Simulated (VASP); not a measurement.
VASP runs on BiRh (space group P6_3/mmc) share one base input (LDA (Ceperley-Alder, Perdew-Zunger), plane waves, VASP's LDA PAW potentials (set 64)) and change the settings named in each case.

**INCAR**
```
SYSTEM = BiRh
PREC = Accurate; ENCUT = 300; LREAL = .FALSE.
LASPH = .TRUE.
EDIFF = 1E-6; NELM = 100; ALGO = Normal
LMAXMIX = 4
ISMEAR = -1; SIGMA = 0.136
ISIF = 2
LWAVE = .FALSE.; LCHARG = .FALSE.
```

**POSCAR**
```
BiRh
1
    4.2226410000     0.0000000000     0.0000000000
   -2.1113210000     3.6569140000     0.0000000000
    0.0000000000     0.0000000000     5.8086510000
Bi Rh
2 2
Direct
  0.3333330000   0.6666670000   0.2500000000
  0.6666670000   0.3333330000   0.7500000000
  0.0000000000   0.0000000000   0.5000000000
  0.0000000000   0.0000000000   0.0000000000
```

File KPOINTS:
```
Regular mesh
0
gamma
  9 9 6
```

POTCAR, in this order: Bi_d Rh_pv (LDA.64 set). Program: vasp_std.

| change | E(σ→0) (eV/atom) | pressure (GPa) | −TS (eV) |
|---|---|---|---|
| base run | -6.7168 | -11.55 | -0.1689 |
| GGA = PS, POTCAR Bi_d Rh_pv (PBE.64 set) | -6.3332 | -9.05 | -0.1687 |
| GGA_COMPAT = .FALSE., LNONCOLLINEAR = .TRUE., LSORBIT = .TRUE., MAGMOM = 0.0 0.0 0.0 0.0 0.0 0.0 0.0 0.0 0.0 0.0 0.0 0.0, program vasp_ncl | -7.1505 | -11.16 | -0.1776 |
| KPOINTS 4×4×3 Γ-centred mesh | -6.7179 | -11.46 | -0.1551 |
 Energies of different potentials or functionals have different zeros.  Unless said otherwise, spin-orbit coupling is left out, though it shifts the bands of the heavy elements here. At 300 eV the pressure can carry a Pulay error.

Left out are runs that ran out of time, are held back, or changed the cell or the kind of run, fixed moments of cells without a moment, rows past the twelfth, gaps on odd meshes, pressures of charged cells and columns that move by less than the noise.

The structure comes from a computed database's BiRh entry (P6_3/mmc); how it stands against other phases isn't given here. The cell was not relaxed at this level, its lattice was scaled by up to 2.5 %.
